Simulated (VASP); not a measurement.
# Gap, carriers and strain in H2Pt, part 2 of 3

The runs below take H2Pt at its given cell and follow the band edges through several levels. The cell is generated by rule, not measured, and may not be a known phase.

VASP 6.6.1, plane waves and PAW; the level of theory is named at each step.

So far: The system as given; Relaxation of the atoms.

## 3. Bands on a dense mesh

Level of this step: PBE; plane waves and PAW (Pt, H); invented cell (VASP).

A dense even mesh and a path are solved together, since either alone can miss a band edge.

INCAR

```
SYSTEM = H2Pt
PREC = Accurate
ENCUT = 400
EDIFF = 1E-06
NELM = 100
ISMEAR = 0
SIGMA = 0.02
LREAL = .FALSE.
ALGO = Normal
GGA = PE
NBANDS = 19
LASPH = .TRUE.
LORBIT = 11
LWAVE = .FALSE.
LCHARG = .FALSE.
KPAR = 4
ISIF = 2
```

POSCAR

```
H2Pt
1.0
    3.0405589800      0.0000000000      0.0000000000
   -1.5202794900      2.6332013180      0.0000000000
    0.0000000000      0.0000000000      5.3826100000
Pt H
1 2
Direct
    0.0000000000      0.0000000000      0.0000000000
    0.3333333330      0.6666666670      0.1344528460
    0.6666666670      0.3333333330      0.8655471540
```

KPOINTS

```
Automatic mesh
0
Gamma
16 16 8
0 0 0
```

KPOINTS_OPT

```
Line mode
24
Line-mode
Reciprocal
  0.00000000   0.00000000   0.00000000 GAMMA
  0.50000000   0.00000000   0.00000000 M

  0.50000000   0.00000000   0.00000000 M
  0.33333333   0.33333333   0.00000000 K

  0.33333333   0.33333333   0.00000000 K
  0.00000000   0.00000000   0.00000000 GAMMA

  0.00000000   0.00000000   0.00000000 GAMMA
  0.00000000   0.00000000   0.50000000 A

  0.00000000   0.00000000   0.50000000 A
  0.50000000   0.00000000   0.50000000 L

  0.50000000   0.00000000   0.50000000 L
  0.33333333   0.33333333   0.50000000 H

  0.33333333   0.33333333   0.50000000 H
  0.00000000   0.00000000   0.50000000 A

  0.50000000   0.00000000   0.50000000 L
  0.50000000   0.00000000   0.00000000 M

  0.33333333   0.33333333   0.00000000 K
  0.33333333   0.33333333   0.50000000 H
```

Potentials, in the order of the species: Pt and H (PBE family, release 64).

On the command line:

```sh
$ mpirun -np 4 vasp_std
```

Standard output:

```text
[... set-up lines as in an earlier step ...]
 entering main loop
       N       E                     dE             d eps       ncg     rms          rms(c)
DAV:   1     0.375898E+02    0.37590E+02   -0.43640E+03  8390   0.424E+02
DAV:   2    -0.118047E+02   -0.49394E+02   -0.45560E+02  9711   0.117E+02
DAV:   3    -0.128651E+02   -0.10604E+01   -0.10553E+01  9883   0.159E+01
DAV:   4    -0.128750E+02   -0.98800E-02   -0.98786E-02  9251   0.160E+00
DAV:   5    -0.128752E+02   -0.21100E-03   -0.21100E-03  9549   0.241E-01    0.113E+01
DAV:   6    -0.123731E+02    0.50208E+00   -0.15917E+00  8828   0.628E+00    0.541E+00
DAV:   7    -0.123434E+02    0.29741E-01   -0.51224E-02  8707   0.112E+00    0.236E+00
DAV:   8    -0.123368E+02    0.66190E-02   -0.82058E-03  9018   0.418E-01    0.143E-01
DAV:   9    -0.123369E+02   -0.16012E-03   -0.33611E-04  8768   0.109E-01    0.518E-02
DAV:  10    -0.123370E+02   -0.81080E-04   -0.95517E-05  8468   0.498E-02    0.209E-02
DAV:  11    -0.123370E+02   -0.86091E-05   -0.80619E-06  9062   0.180E-02    0.794E-03
DAV:  12    -0.123370E+02   -0.12000E-05   -0.14337E-06  8646   0.680E-03    0.138E-03
DAV:  13    -0.123370E+02   -0.22310E-06   -0.11533E-07  8545   0.201E-03
   1 F= -.12337015E+02 E0= -.12336791E+02  d E =-.447357E-03
 Start KPOINTS_OPT (optional k-point list driver)
k-point batch [1-213\216]
       N       E                     dE             ncg
DAV:   1     0.518942E+04   -0.62390E+05     8462
DAV:   2    -0.514514E+04   -0.10335E+05     9874
DAV:   3    -0.534356E+04   -0.19842E+03    10047
DAV:   4    -0.534569E+04   -0.21266E+01     9565
DAV:   5    -0.534574E+04   -0.51180E-01     9742
DAV:   6    -0.534574E+04   -0.14855E-02    10034
DAV:   7    -0.534574E+04   -0.43247E-04     9621
DAV:   8    -0.534574E+04   -0.10729E-05     6271
DAV:   9    -0.534574E+04   -0.20069E-06     5395
k-point batch [214-216\216]
       N       E                     dE             ncg
DAV:   1     0.661585E+05   -0.12594E+04      114
DAV:   2     0.660255E+05   -0.13302E+03      140
DAV:   3     0.660221E+05   -0.34295E+01      132
DAV:   4     0.660220E+05   -0.38575E-01      129
DAV:   5     0.660220E+05   -0.93251E-03      132
DAV:   6     0.660220E+05   -0.27757E-04      153
DAV:   7     0.660220E+05   -0.85162E-06      132
```

Wall time 45 s (4 MPI ranks of Intel Xeon Platinum 8488C (Sapphire Rapids), shared host); peak memory 1.1 GiB; 2.9 min of CPU time.

Parts of OUTCAR (step 3):

```text
The static configuration has the point symmetry D_3d.

 Found    213 irreducible k-points:

   k-points           NKPTS =    213   k-points in BZ     NKDIM =    213   number of bands    NBANDS=     19

   NELECT =      12.0000    total number of electrons

 E-fermi :   1.7301

 k-point     1 :       0.0000    0.0000    0.0000
  band No.  band energies     occupation
    ...
      3      -1.9700      2.00000
      4      -1.3017      2.00000
      5      -1.2475      2.00000
      6       0.0829      2.00000
      7       0.0829      2.00000
      8       7.1733      0.00000
      9       9.0679      0.00000
     10      14.6869      0.00000
     11      18.0154      0.00000
     12      18.9475      0.00000
    ...

 k-point     2 :       0.0625   -0.0000    0.0000
  band No.  band energies     occupation
    ...
      3      -1.8965      2.00000
      4      -1.2133      2.00000
      5      -1.1571      2.00000
      6       0.0656      2.00000
      7       0.3860      2.00000
      8       7.2294      0.00000
      9       9.2038      0.00000
     10      14.1038      0.00000
     11      18.0748      0.00000
     12      18.4960      0.00000
    ...

  Total       -3.0679693     -3.0679693     -0.1135864      0.0000000      0.0000000      0.0000000
  in kB     -114.0594257   -114.0594257     -4.2228581      0.0000000      0.0000000      0.0000000
  external PRESSURE =     -77.4472365 kB  Pullay stress =       0.0000000 kB

 POSITION                                       TOTAL-FORCE (eV/Angst)
 -----------------------------------------------------------------------------------
      0.00000      0.00000      0.00000         0.000000      0.000000      0.000000
     -0.00000      1.75547      0.72371        -0.000000      0.000000      0.012332
      1.52028      0.87773      4.65890         0.000000      0.000000     -0.012332
 -----------------------------------------------------------------------------------
    total drift:                               -0.000000     -0.000000     -0.000000

  FREE ENERGIE OF THE ION-ELECTRON SYSTEM (eV)
  ---------------------------------------------------
  free  energy   TOTEN  =       -12.3370148165 eV

  energy  without entropy=      -12.3365674595  energy(sigma->0) =      -12.33679114

 total charge
# of ion       s       p       d       tot
------------------------------------------
    1        0.521   0.471   8.216   9.207
    2        0.482   0.024   0.000   0.506
    3        0.482   0.024   0.000   0.506
--------------------------------------------------
tot          1.485   0.518   8.216  10.219

[... 5 parts as in an earlier step ...]

[... 7 further parts left out ...]
```

Numbers from this step:

```yaml
scf_cycles: 13
bands: 19
irreducible_k_points: 213
energy_at_zero_smearing: -12.34 eV
fermi_energy: 1.730 eV
pressure: -7.745 GPa
```

Electronic bands along the path, in eV, zero at the Fermi level; # counts the bands kept:

```
          point     #3     #4     #5     #6     #7    #8     #9
              Γ  -3.70  -3.03  -2.98  -1.65  -1.65  5.44   7.34
0.52 of the way  -3.43  -2.59  -2.45  -1.85   1.45  6.41   7.17
              M  -4.19  -2.18  -1.94  -1.11   1.87  5.49   7.22
0.52 of the way  -3.86  -2.43  -1.90  -0.08   1.74  5.03   6.60
              K  -3.17  -3.17  -1.86   1.76   2.04  2.04   8.42
0.48 of the way  -3.47  -2.38  -2.24  -1.91   2.19  6.50   6.94
              Γ  -3.70  -3.03  -2.98  -1.65  -1.65  5.44   7.34
0.48 of the way  -3.70  -3.28  -2.78  -1.65  -1.65  5.01   8.53
              A  -3.70  -3.43  -2.70  -1.65  -1.65  4.71  10.86
0.48 of the way  -3.40  -2.73  -2.32  -1.84   0.62  6.06   8.62
              L  -4.22  -2.19  -1.84  -1.11   2.01  4.51   6.51
0.48 of the way  -3.94  -2.38  -1.82  -0.21   1.89  5.26   5.33
              H  -3.19  -3.19  -1.80   1.90   2.11  2.11   6.89
0.52 of the way  -3.46  -2.36  -2.27  -1.97   1.23  6.45   7.37
              A  -3.70  -3.43  -2.70  -1.65  -1.65  4.71  10.86
      jump to L  -4.22  -2.19  -1.84  -1.11   2.01  4.51   6.51
0.48 of the way  -4.21  -2.19  -1.89  -1.11   1.94  4.93   6.76
              M  -4.19  -2.18  -1.94  -1.11   1.87  5.49   7.22
      jump to K  -3.17  -3.17  -1.86   1.76   2.04  2.04   8.42
0.52 of the way  -3.18  -3.18  -1.83   1.83   2.07  2.07   7.48
              H  -3.19  -3.19  -1.80   1.90   2.11  2.11   6.89
```

The largest weight of each band there:

```
point       #3       #4       #5       #6       #7       #8       #9
    Γ  Pt 0.99   H 0.64  Pt 0.99  Pt 1.00  Pt 1.00  Pt 0.94   H 0.72
    M  Pt 0.98  Pt 0.99  Pt 1.00  Pt 1.00  Pt 0.96  Pt 0.85  Pt 0.66
    K  Pt 0.99  Pt 0.99  Pt 1.00  Pt 0.96  Pt 0.84  Pt 0.84  Pt 0.96
    Γ  Pt 0.99   H 0.64  Pt 0.99  Pt 1.00  Pt 1.00  Pt 0.94   H 0.72
    A  Pt 0.99   H 0.63  Pt 0.99  Pt 1.00  Pt 1.00   H 0.99  Pt 0.80
    L  Pt 0.98  Pt 0.99  Pt 1.00  Pt 1.00  Pt 0.96  Pt 0.88  Pt 0.73
```

The electronic bands as a text plot (rows in eV, shown from -8.0 to 5.3 only):

```
    5.0 |      *   *            **  *   *   **         *   *
    4.5 |                         **     ***      *     ***
    3.9 |               *                     *
    3.4 |           *  **                        *
    2.8 |             ** *                      ***
    2.3 |     ***    **                  ***   **  *     *   ****
    1.7 |    *   *****    *             *   ****          *******
    1.2 |             *    *           *      * *   *
    0.6 |   *       *                 *              *
    0.1 |  *       *   *    *                *   *
   -0.5 |         *                  *      *         *
   -1.1 | *     **      *    *      *     **      *    * ****
   -1.6 |*******    ***  *  ********************** *  *****  ****
   -2.2 |    *******   *****          ********    ****   ****
   -2.7 |****       * *** *************       * ***  ****
   -3.3 |  ***      ****  **** ********        ***  *****    ****
   -3.8 |**   *** **    **    *******  ***  ***   **    *
   -4.4 | *      *           *      *     **           * ****
   -4.9 |  *    **          *        *    ***         *  ****
   -5.5 |   *  *  **                  *  *   *
   -6.1 |    **     *     **           **     *     **
   -6.6 |            *****                     *****         ****
   -7.2 |           *   *                     *   *
   -7.7 |      *****     *               *****     *     ****
         Γ       M   K         Γ   A       L   H        A|L M|K H
```

At -7.7 GPa the cell is away from the equilibrium volume of this level: left free, it would shrink.

## 4. Bands with spin-orbit coupling

This step: PBE, spin-orbit coupling; plane waves and PAW (Pt, H); invented cell (VASP 6.6.1).

Spin-orbit coupling can split and shift the band edges, more so for heavy elements, so the bands are solved again with spinors.

INCAR: that of step 3 with these lines changed.

```diff
@@ -10,4 +10,9 @@
 GGA = PE
-NBANDS = 19
+LNONCOLLINEAR = .TRUE.
+MAGMOM = 0 0 0 0 0 0 0 0 0
+NBANDS = 24
+GGA_COMPAT = .FALSE.
 LASPH = .TRUE.
+LSORBIT = .TRUE.
+LMAXMIX = 4
 LORBIT = 11
```

POSCAR is that of step 3.

KPOINTS

```
Automatic mesh
0
Gamma
10 10 6
0 0 0
```

KPOINTS_OPT: that of step 3 with these lines changed.

```diff
@@ -1,3 +1,3 @@
 Line mode
-24
+16
 Line-mode
```

On the command line:

```sh
$ mpirun -np 4 vasp_ncl
```

Standard output:

```text
[... set-up lines as in an earlier step ...]
 entering main loop
       N       E                     dE             d eps       ncg     rms          rms(c)
DAV:   1     0.429880E+02    0.42988E+02   -0.45406E+03  3544   0.688E+02
DAV:   2    -0.115602E+02   -0.54548E+02   -0.50869E+02  4184   0.169E+02
DAV:   3    -0.131890E+02   -0.16288E+01   -0.16186E+01  4424   0.282E+01
DAV:   4    -0.132049E+02   -0.15914E-01   -0.15913E-01  4144   0.284E+00
DAV:   5    -0.132052E+02   -0.25815E-03   -0.25815E-03  4392   0.341E-01    0.133E+01
DAV:   6    -0.126980E+02    0.50716E+00   -0.10609E+00  3768   0.101E+01    0.650E+00
DAV:   7    -0.126643E+02    0.33690E-01   -0.72485E-02  3728   0.200E+00    0.286E+00
DAV:   8    -0.126583E+02    0.60754E-02   -0.50264E-03  4144   0.533E-01    0.106E+00
DAV:   9    -0.126581E+02    0.15381E-03   -0.33411E-04  3936   0.133E-01    0.115E-01
DAV:  10    -0.126582E+02   -0.11414E-03   -0.10568E-04  3560   0.961E-02    0.348E-02
DAV:  11    -0.126583E+02   -0.50181E-04   -0.49340E-05  3664   0.617E-02    0.182E-02
DAV:  12    -0.126583E+02   -0.33264E-05   -0.42284E-06  3856   0.191E-02    0.655E-03
DAV:  13    -0.126583E+02   -0.44261E-06   -0.82789E-07  3488   0.778E-03
   1 F= -.12658279E+02 E0= -.12658249E+02  d E =-.596600E-04  mag=     0.0000     0.0000    -0.0000
 Start KPOINTS_OPT (optional k-point list driver)
k-point batch [1-72\144]
       N       E                     dE             ncg
DAV:   1     0.199900E+04   -0.12730E+05     3568
DAV:   2    -0.190556E+04   -0.39046E+04     4200
DAV:   3    -0.200452E+04   -0.98960E+02     4408
DAV:   4    -0.200563E+04   -0.11103E+01     4464
DAV:   5    -0.200565E+04   -0.14625E-01     4392
DAV:   6    -0.200565E+04   -0.48419E-03     4640
DAV:   7    -0.200565E+04   -0.11916E-04     3736
DAV:   8    -0.200565E+04   -0.41923E-06     2792
k-point batch [73-144\144]
       N       E                     dE             ncg
DAV:   1     0.211635E+04   -0.26054E+05     3592
DAV:   2    -0.159338E+04   -0.37097E+04     4144
DAV:   3    -0.169443E+04   -0.10105E+03     4272
DAV:   4    -0.169565E+04   -0.12225E+01     4368
DAV:   5    -0.169566E+04   -0.14295E-01     4352
DAV:   6    -0.169566E+04   -0.48777E-03     4520
DAV:   7    -0.169566E+04   -0.16708E-04     3840
DAV:   8    -0.169566E+04   -0.60914E-06     2912
```

Elapsed: 74 s, on 4 MPI ranks; peak memory 1.2 GiB; 4.9 min of CPU time.

OUTCAR, selected parts (step 4):

```text
The static configuration has the point symmetry D_3d.

 Found     72 irreducible k-points:

   k-points           NKPTS =     72   k-points in BZ     NKDIM =     72   number of bands    NBANDS=     24

   NELECT =      12.0000    total number of electrons

 E-fermi :   1.8617

 k-point     1 :       0.0000    0.0000    0.0000
  band No.  band energies     occupation
    ...
     10      -1.3268      1.00000
     11       0.0192      1.00000
     12       0.0192      1.00000
     13       0.4337      1.00000
     14       0.4337      1.00000
     15       7.1853      0.00000
     16       7.1853      0.00000
     17       9.0414      0.00000
     18       9.0414      0.00000
     19      14.6865      0.00000
    ...

 k-point     2 :       0.1000    0.0000    0.0000
  band No.  band energies     occupation
    ...
     10      -0.9407      1.00000
     11       0.1348      1.00000
     12       0.1348      1.00000
     13       0.9309      1.00000
     14       0.9309      1.00000
     15       7.3278      0.00000
     16       7.3278      0.00000
     17       9.3658      0.00000
     18       9.3658      0.00000
     19      13.3616      0.00000
    ...

  Total       -3.0444839     -3.0444839     -0.0679717     -0.0000000      0.0000000      0.0000000
  in kB     -113.1862962   -113.1862961     -2.5270194     -0.0000000      0.0000000      0.0000000
  external PRESSURE =     -76.2998706 kB  Pullay stress =       0.0000000 kB

 POSITION                                       TOTAL-FORCE (eV/Angst)
 -----------------------------------------------------------------------------------
      0.00000      0.00000      0.00000        -0.000000      0.000000      0.000000
     -0.00000      1.75547      0.72371        -0.000000      0.000000      0.041894
      1.52028      0.87773      4.65890         0.000000     -0.000000     -0.041894
 -----------------------------------------------------------------------------------
    total drift:                                0.000000      0.000000      0.000000

  FREE ENERGIE OF THE ION-ELECTRON SYSTEM (eV)
  ---------------------------------------------------
  free  energy   TOTEN  =       -12.6582788628 eV

  energy  without entropy=      -12.6582192028  energy(sigma->0) =      -12.65824903

 Spin-Orbit-Coupling matrix elements
 Ion:    1  E_soc:     -0.6352635
 Ion:    2  E_soc:     -0.0000004
 Ion:    3  E_soc:     -0.0000004

 total charge
# of ion       s       p       d       tot
------------------------------------------
    1        0.525   0.481   8.198   9.204
    2        0.483   0.024   0.000   0.507
    3        0.483   0.024   0.000   0.507
--------------------------------------------------
tot          1.490   0.528   8.198  10.217

 magnetization (x)
# of ion       s       p       d       tot
------------------------------------------
    1        0.000  -0.000   0.000   0.000
    2       -0.000  -0.000   0.000  -0.000
    3        0.000   0.000   0.000   0.000
--------------------------------------------------
tot         -0.000  -0.000   0.000  -0.000

 magnetization (y)
# of ion       s       p       d       tot
------------------------------------------
    1        0.000   0.000   0.000   0.000
    2        0.000   0.000   0.000   0.000
    3        0.000   0.000   0.000   0.000
--------------------------------------------------
tot          0.000   0.000   0.000   0.000

 magnetization (z)
# of ion       s       p       d       tot
------------------------------------------
    1        0.000   0.000  -0.000   0.000
    2        0.000   0.000   0.000   0.000
    3        0.000   0.000   0.000   0.000
--------------------------------------------------
tot          0.000   0.000  -0.000   0.000

[... 7 parts as in an earlier step ...]

[... 5 further parts left out ...]
```

Numbers from this step:

```
bands                : 24
irreducible k-points : 72
free energy (TOTEN)  : -12.66 eV
Fermi energy         : 1.862 eV
pressure             : -7.630 GPa
```

The spin moment in the PAW sphere vanishes on all atoms.

On-site spin-orbit energy by atom:

```
atom  on-site spin-orbit energy (eV)
 Pt1                          -0.635
  H2                           0.000
  H3                           0.000
```

Electronic bands along the path, in eV, zero at the Fermi level; # counts the bands kept:

```
          point     #9    #10    #11    #12    #13    #14   #15   #16
              Γ  -3.19  -3.19  -1.84  -1.84  -1.43  -1.43  5.32  5.32
0.53 of the way  -2.53  -2.53  -1.74  -1.74   1.42   1.42  6.30  6.30
              M  -1.85  -1.85  -1.19  -1.19   1.78   1.78  5.27  5.27
0.47 of the way  -1.81  -1.81  -0.43  -0.43   1.67   1.67  5.22  5.22
              K  -1.86  -1.86   1.61   1.61   1.73   1.73  2.08  2.08
0.53 of the way  -2.33  -2.33  -1.88  -1.88   1.58   1.58  6.35  6.35
              Γ  -3.19  -3.19  -1.84  -1.84  -1.43  -1.43  5.32  5.32
0.53 of the way  -3.17  -3.17  -1.79  -1.79  -1.43  -1.43  4.82  4.82
              A  -3.16  -3.16  -1.76  -1.76  -1.43  -1.43  4.58  4.58
0.47 of the way  -2.60  -2.60  -1.71  -1.71   0.46   0.46  5.91  5.91
              L  -1.80  -1.80  -1.18  -1.18   1.91   1.91  4.32  4.32
0.47 of the way  -1.75  -1.75  -0.41  -0.41   1.80   1.80  5.01  5.01
              H  -1.80  -1.80   1.75   1.75   1.81   1.81  2.14  2.14
0.53 of the way  -2.32  -2.32  -1.82  -1.82   1.03   1.03  6.26  6.26
              A  -3.16  -3.16  -1.76  -1.76  -1.43  -1.43  4.58  4.58
      jump to L  -1.80  -1.80  -1.18  -1.18   1.91   1.91  4.32  4.32
0.53 of the way  -1.83  -1.83  -1.18  -1.18   1.83   1.83  4.82  4.82
              M  -1.85  -1.85  -1.19  -1.19   1.78   1.78  5.27  5.27
      jump to K  -1.86  -1.86   1.61   1.61   1.73   1.73  2.08  2.08
0.53 of the way  -1.83  -1.83   1.68   1.68   1.77   1.77  2.12  2.12
              H  -1.80  -1.80   1.75   1.75   1.81   1.81  2.14  2.14
```

The largest weight of each band there:

```
point       #9      #10      #11      #12      #13      #14      #15      #16
    Γ   H 0.64   H 0.64  Pt 1.00  Pt 1.00  Pt 1.00  Pt 1.00  Pt 0.94  Pt 0.94
    M  Pt 0.99  Pt 0.99  Pt 1.00  Pt 1.00  Pt 0.96  Pt 0.96  Pt 0.85  Pt 0.85
    K  Pt 1.00  Pt 1.00  Pt 0.96  Pt 0.96  Pt 0.82  Pt 0.82  Pt 0.87  Pt 0.87
    Γ   H 0.64   H 0.64  Pt 1.00  Pt 1.00  Pt 1.00  Pt 1.00  Pt 0.94  Pt 0.94
    A  Pt 0.99  Pt 0.99  Pt 1.00  Pt 1.00  Pt 1.00  Pt 1.00   H 0.99   H 0.99
    L  Pt 0.99  Pt 0.99  Pt 1.00  Pt 1.00  Pt 0.96  Pt 0.96  Pt 0.88  Pt 0.88
```

(Part 2 of 3 ends here.)

[Long decimals in the printed logs are rounded to 6 places.]

[Lines on the potential files, build, host, timing and source positions are cut from VASP's logs without a mark.]

[Logs are printed without paths, hosts, clocks, repeated set-up lines and the standing remarks that a program may print on its own settings, such as how far it seeks lower states.]

[Hosts, paths, dates, database ids (printed as entryN), source tags and the programs' standing remarks are cut or masked in the printed files.]

[In band tables of VASP the shares of atoms and orbitals are scaled to a sum of 1 inside the atoms' spheres.]
